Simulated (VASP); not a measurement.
# SnCl2 (I4/mmm) in VASP: further runs

The runs below take SnCl2 through single point, with HSE06, PBE.

Everything below comes from runs of VASP 6.6.1. Logs are shortened: lines on timing, memory, paths and dates and some standing lists are left out, and cuts for length are marked.

### Step 1. The cell of the first run

It takes space group I4/mmm (No. 139, tetragonal). The conventional cell has a = 5.073 Å, b = 5.073 Å, c = 6.768 Å, α = 90.00°, β = 90.00°, γ = 90.00°. Within 4.0 Å of Sn (site symmetry 4/mmm) lie 8 Cl at 3.05 Å. Cl (site symmetry -4m2) has 4 Sn at 3.05 Å and 6 Cl at 3.38 to 3.59 Å within 4.0 Å.

### Step 2. Single point, HSE06 (epitaxial xy strain +3.8%)

Input file POSCAR:

```
SnCl2
1.0
    0.0000000000      3.5871161203      3.3838467268
    3.5871161203      0.0000000000      3.3838467268
    3.5871161203      3.5871161203      0.0000000000
Sn Cl
1 2
Direct
    0.0000000000      0.0000000000      0.0000000000
    0.2500000000      0.2500000000      0.2500000000
    0.7500000000      0.7500000000      0.7500000000
```

Input file INCAR.step1:

```
SYSTEM = SnCl2
PREC = Accurate ; ENCUT = 520
EDIFF = 1E-5 ; ISMEAR = 0
SIGMA = 0.01 ; LREAL = .False.
LASPH = .True. ; NELM = 100
ALGO = Normal ; ISIF = 2
LWAVE = .True. ; LCHARG = .False.
GGA = PE ; NBANDS = 21
```

Input file INCAR.step2:

```
SYSTEM = SnCl2
PREC = Accurate ; ENCUT = 520
EDIFF = 1E-6 ; ISMEAR = 0
SIGMA = 0.01 ; LREAL = .False.
LASPH = .True. ; NELM = 100
ALGO = Normal ; ISIF = 2
LWAVE = .False. ; LCHARG = .False.
GGA = PE ; LHFCALC = .True.
HFSCREEN = 0.2079 ; PRECFOCK = Normal
ISTART = 1 ; NBANDS = 21
```

Input file KPOINTS:

```
regular mesh
0
Gamma
  4 4 4
  0 0 0
```

Potentials or basis: VASP PAW PBE potentials, release 64 (Sn_d, Cl).

Command:

```sh
> cat potpaw_PBE.64/Sn_d/POTCAR potpaw_PBE.64/Cl/POTCAR > POTCAR
> cp INCAR.step1 INCAR
> mpirun -np 1 vasp_std > vasp.out
> cp INCAR.step2 INCAR
> mpirun -np 1 vasp_std > vasp.out
```

OUTCAR:

```text
SYSTEM = SnCl2
   PREC = Accurate
   ENCUT = 520
   EDIFF = 1E-6
   ISMEAR = 0
   LREAL = .False.
   LASPH = .True.
   NELM = 100
   ISIF = 2
   GGA = PE
   LHFCALC = .True.
   HFSCREEN = 0.2079
   PRECFOCK = Normal
   ISTART = 1

 ion  position               nearest neighbor table
   1  0.000  0.000  0.000-   3 3.05   3 3.05   3 3.05   2 3.05   3 3.05   2 3.05   2 3.05   2 3.05

   2  0.250  0.250  0.250-   1 3.05   1 3.05   1 3.05   1 3.05
   3  0.750  0.750  0.750-   1 3.05   1 3.05   1 3.05   1 3.05

  LATTYP: Found a body centered tetragonal cell.
 ALAT       =     5.0729482671
 C/A-ratio  =     1.3340749988

  Lattice vectors:

 A1 = (   0.0000000000,  -3.5871161203,  -3.3838467268)
 A2 = (   0.0000000000,   3.5871161203,  -3.3838467268)
 A3 = (   3.5871161203,   0.0000000000,   3.3838467268)

Analysis of symmetry for initial positions (statically):
=====================================================================
 Subroutine PRICEL returns:
 Original cell was already a primitive cell.

 Routine SETGRP: Setting up the symmetry group for a
 body centered tetragonal supercell.

 Subroutine GETGRP returns: Found 16 space group operations
 (whereof 16 operations were pure point group operations)
 out of a pool of 16 trial point group operations.

The static configuration has the point symmetry D_4h.

Analysis of symmetry for dynamics (positions and initial velocities):
=====================================================================
 Subroutine PRICEL returns:
 Original cell was already a primitive cell.

 Routine SETGRP: Setting up the symmetry group for a
 body centered tetragonal supercell.

 Subroutine GETGRP returns: Found 16 space group operations
 (whereof 16 operations were pure point group operations)
 out of a pool of 16 trial point group operations.

The dynamic configuration has the point symmetry D_4h.

 Subroutine INISYM returns: Found 16 space group operations
 (whereof 16 operations are pure point group operations),
 and found     1 'primitive' translations

----------------------------------------------------------------------------------------

                                     Primitive cell

  volume of cell :      87.0826

  direct lattice vectors                    reciprocal lattice vectors
     0.000000000  3.587116120  3.383846727    -0.139387737  0.139387737  0.147760830
     3.587116120  0.000000000  3.383846727     0.139387737 -0.139387737  0.147760830
     3.587116120  3.587116120  0.000000000     0.139387737  0.139387737 -0.147760830

  length of vectors
     4.931310245  4.931310245  5.072948267     0.246355730  0.246355730  0.246355730

  position of ions in fractional coordinates (direct lattice)
     0.000000000  0.000000000  0.000000000
     0.250000000  0.250000000  0.250000000
     0.750000000  0.750000000  0.750000000

  ion indices of the primitive-cell ions
   primitive index   ion index
                 1           1
                 2           2
                 3           3

----------------------------------------------------------------------------------------

 KPOINTS: regular mesh

Automatic generation of k-mesh.
 Grid dimensions read from file:
 generate k-points for:    4    4    4

 Generating k-lattice:

  Cartesian coordinates                     Fractional coordinates (reciprocal lattice)
    -0.034846934  0.034846934  0.036940207     0.250000000  0.000000000  0.000000000
     0.034846934 -0.034846934  0.036940207     0.000000000  0.250000000  0.000000000
     0.034846934  0.034846934 -0.036940207    -0.000000000 -0.000000000  0.250000000

  Length of vectors
     0.061588932  0.061588932  0.061588932

  Shift w.r.t. Gamma in fractional coordinates (k-lattice)
     0.000000000  0.000000000  0.000000000

 Subroutine IBZKPT returns following result:
 ===========================================

 Found     13 irreducible k-points:

 Following reciprocal coordinates:
            Coordinates               Weight
  0.000000  0.000000  0.000000      1.000000
  0.250000 -0.000000  0.000000      8.000000
  0.500000 -0.000000  0.000000      4.000000
  0.250000  0.250000  0.000000      2.000000
  0.500000  0.250000  0.000000      8.000000
 -0.250000  0.250000  0.000000      4.000000
  0.500000  0.500000  0.000000      1.000000
  0.250000  0.000000  0.250000      4.000000
  0.500000 -0.000000  0.250000     16.000000
 -0.250000  0.000000  0.250000      8.000000
 -0.250000  0.500000  0.250000      4.000000
  0.500000  0.000000  0.500000      2.000000
 -0.250000  0.250000  0.500000      2.000000
   k-points           NKPTS =     13   k-points in BZ     NKDIM =     64   number of bands    NBANDS=     21
   number of dos      NEDOS =    301   number of ions     NIONS =      3
   total plane-waves  NPLWV =  64000
   dimension x,y,z NGX =    40 NGY =   40 NGZ =   40
   dimension x,y,z NGXF=    80 NGYF=   80 NGZF=   80
   ions per type =               1   2
   NGX,Y,Z   is equivalent  to a cutoff of  13.48, 13.48, 13.11 a.u.
   NGXF,Y,Z  is equivalent  to a cutoff of  26.97, 26.97, 26.22 a.u.
 SYSTEM =  SnCl2
   PREC   = accura    normal or accurate (medium, high low for compatibility)
   ISTART =      1    job   : 0-new  1-cont  2-samecut
   ICHARG =      0    charge: 1-file 2-atom 10-const
   ISPIN  =      1    spin polarized calculation?
   LNONCOLLINEAR =      F non collinear calculations
   LSORBIT =      F    spin-orbit coupling
   LASPH  =      T    aspherical Exc in radial PAW
   ENCUT  =  520.0 eV  38.22 Ry    6.18 a.u.   9.17  9.17  9.43*2*pi/ulx,y,z
   NELM   =    100;   NELMIN=  2; NELMDL=  0     # of ELM steps
   EDIFF  = 0.1E-05   stopping-criterion for ELM
   LREAL  =      F    real-space projection
   EDIFFG = 0.1E-04   stopping-criterion for IOM
   NSW    =      0    number of steps for IOM
   IBRION =     -1    ionic relax: 0-MD 1-quasi-New 2-CG
   NFREE  =      0    steps in history (QN), initial steepest desc. (CG)
   ISIF   =      2    stress and relaxation
   ISYM   =      3    0-nonsym 1-usesym 2-fastsym
   POTIM  = 0.5000    time-step for ionic-motion
   TEBEG  =    0.0;   TEEND  =   0.0 temperature during run
   PSTRESS=    0.0 pullay stress
   NELECT =      28.0000    total number of electrons
   NUPDOWN=      -1.0000    fix difference up-down
   EMIN   =  10.00;   EMAX   =-10.00  energy-range for DOS
   EFERMI =   0.00;   METHOD = LEGACY
   ISMEAR =     0;   SIGMA  =   0.01  broadening in eV -4-tet -1-fermi 0-gaus
   EFERMI_NEDOS =   21; number of points for ismear=-14 and -15
   IALGO  =     38    algorithm
   IMIX   =      1    mixing-type and parameters
     AMIX     =   0.40;   BMIX     =  1.00
     AMIX_MAG =   1.60;   BMIX_MAG =  1.00
  volume/ion in A,a.u.               =      29.03       195.89
  Fermi-wavevector in a.u.,A,eV,Ry     =   1.121546  2.119414 17.114290  1.257865
  Thomas-Fermi vector in A             =   2.258200
   LORBIT       =      0    0 simple, 1 ext, 2 COOP (PROOUT), +10 PAW based schemes
   GGA     = PE    functional components
   LHFCALC =     T    Hartree Fock is set to
   PRECFOCK=normal    Normal, Fast or Accurate (Low or Medium for compatibility)
   ENCUT4O =  -1.0   cutoff for four orbital integrals eV
   NKREDX  =     1    reduce k-point grid by
   NKREDY  =     1    reduce k-point grid by
   NKREDZ  =     1    reduce k-point grid by
   AEXX    =    0.2500 exact exchange contribution
   HFSCREEN=    0.2079 screening length (either q_TF or 0.3 A-1)
   HFSCREENC=   0.2079 screening length for correlation (either q_TF or 0.3 A-1)
   ENCUTFOCK=  -1.0 apply spherical cutoff to Coloumb kernel
   IVDW    =     0    specifies the selected vdW correction
   LEPSILON=     F    determine dielectric tensor
   LRPA    =     F    only Hartree local field effects (RPA)
 non-spin polarized calculation
 Gauss-broadening in eV      SIGMA  =   0.01
  energy-cutoff  :      520.00
  volume of cell :       87.08
 maximum number of plane-waves:      2384
 NGX is ok and might be reduce to    40
  NGX = 28; NGY = 28; NGZ = 30

 number of electron      28.0000003 magnetization

 Free energy of the ion-electron system (eV)
  ---------------------------------------------------
  ext. energy  EPLUGINS =         0.00000000
  ---------------------------------------------------
  free energy    TOTEN  =       -12.57982642 eV

  energy without entropy =      -12.57982642  energy(sigma->0) =      -12.57982642

 E-fermi :   1.3100     XC(G=0):  -7.0133

 val. band max:        1.2203337754   @ k =   0.5000  -0.0000   0.0000
 cond. band min:       4.7437986505   @ k =   0.2500   0.2500   0.0000
 fundamental gap:      3.5234648751
 Fermi energy:         1.3100326623

 k-point     1 :       0.0000    0.0000    0.0000
  band No.  band energies     occupation
      1     -21.2917      2.00000
      2     -21.2917      2.00000
      3     -21.2917      2.00000
      4     -21.2829      2.00000
      5     -21.2815      2.00000
      6     -14.3545      2.00000
[... 13 lines left out ...]
     20      10.8701      0.00000
     21      15.2703      0.00000

 k-point     2 :       0.2500   -0.0000    0.0000
  band No.  band energies     occupation
      1     -21.2927      2.00000
      2     -21.2918      2.00000
      3     -21.2907      2.00000
      4     -21.2829      2.00000
      5     -21.2813      2.00000
      6     -14.1694      2.00000
[... 13 lines left out ...]
     20      11.5270      0.00000
     21      13.6160      0.00000

 k-point     3 :       0.5000   -0.0000    0.0000
  band No.  band energies     occupation
      1     -21.2940      2.00000
      2     -21.2920      2.00000
      3     -21.2899      2.00000
      4     -21.2824      2.00000
      5     -21.2809      2.00000
      6     -13.7420      2.00000
[... 13 lines left out ...]
     20      11.6998      0.00000
     21      13.1526      0.00000
[... 193 lines left out ...]
 k-point    12 :       0.5000    0.0000    0.5000
  band No.  band energies     occupation
      1     -21.2989      2.00000
      2     -21.2915      2.00000
      3     -21.2871      2.00000
      4     -21.2816      2.00000
      5     -21.2798      2.00000
      6     -13.9296      2.00000
[... 13 lines left out ...]
     20      12.2409      0.00000
     21      14.0283      0.00000

 k-point    13 :      -0.2500    0.2500    0.5000
  band No.  band energies     occupation
      1     -21.2930      2.00000
      2     -21.2930      2.00000
      3     -21.2914      2.00000
      4     -21.2816      2.00000
      5     -21.2798      2.00000
      6     -13.7036      2.00000
[... 13 lines left out ...]
     20      12.2750      0.00000
     21      12.6426      0.00000

------------------------ aborting loop because EDIFF is reached ----------------------------------------

  FORCE on cell =-STRESS in cart. coord.  units (eV):
  Direction    XX          YY          ZZ          XY          YZ          ZX
  --------------------------------------------------------------------------------------
  -------------------------------------------------------------------------------------
  Total       -1.5007720     -1.5007720      0.0571794      0.0000000     -0.0000000     -0.0000000
  in kB      -27.6117391    -27.6117391      1.0520070      0.0000000     -0.0000000     -0.0000000
  external PRESSURE =     -18.0571570 kB  Pullay stress =       0.0000000 kB

 VOLUME and BASIS-vectors are now :
 -----------------------------------------------------------------------------
  energy-cutoff  :      520.00
  volume of cell :       87.08
      direct lattice vectors                 reciprocal lattice vectors
     0.000000000  3.587116120  3.383846727    -0.139387737  0.139387737  0.147760830
     3.587116120  0.000000000  3.383846727     0.139387737 -0.139387737  0.147760830
     3.587116120  3.587116120  0.000000000     0.139387737  0.139387737 -0.147760830

 POSITION                                       TOTAL-FORCE (eV/Angst)
 -----------------------------------------------------------------------------------
      0.00000      0.00000      0.00000         0.000000      0.000000     -0.000000
      1.79356      1.79356      1.69192         0.000000      0.000000      0.000000
      5.38067      5.38067      5.07577         0.000000      0.000000      0.000000
 -----------------------------------------------------------------------------------
    total drift:                               -0.000000     -0.000000     -0.000001

  FREE ENERGIE OF THE ION-ELECTRON SYSTEM (eV)
  ---------------------------------------------------
  free  energy   TOTEN  =       -12.5798264175 eV

  energy  without entropy=      -12.5798264175  energy(sigma->0) =      -12.57982642
```

It took 31 min on 1 thread of AMD EPYC 7R13 (Zen 3), shared host; peak memory 0.33 GiB.

What came out:

```
Free energy            : -12.5798 eV
Pressure               : -1.8 GPa
Band gap on the k mesh : 3.52 eV (least direct gap 4.29 eV)
```

Stress tensor (GPa, compression positive):
```
-2.76  0.00  0.00
 0.00 -2.76  0.00
 0.00  0.00  0.11
```

Levels at points of the mesh, in eV from the valence-band top:
```csv
k point,band 12,band 13,band 14,band 15,band 16,band 17
"(0.00, 0.00, 0.00)",-1.82,-1.82,-1.26,3.93,4.12,4.12
"(0.50, 0.00, 0.00)",-2.15,-2.09,0.00,5.19,5.42,5.47
"(0.50, 0.50, 0.00)",-1.11,-1.06,-0.57,3.72,6.43,6.43
"(0.50, 0.00, 0.50)",-0.91,-0.75,-0.65,3.89,6.16,6.32
```

Caveat: the cell differs from its parent crystal (epitaxial xy strain +3.8%); the structure was generated, so it needn't be the stable form of SnCl2; the PAW data sets were made with another functional, which shifts forces and pressure a little; spin-orbit coupling is left out, which moves the levels of the heavy elements.

[end of part 1 of 2]
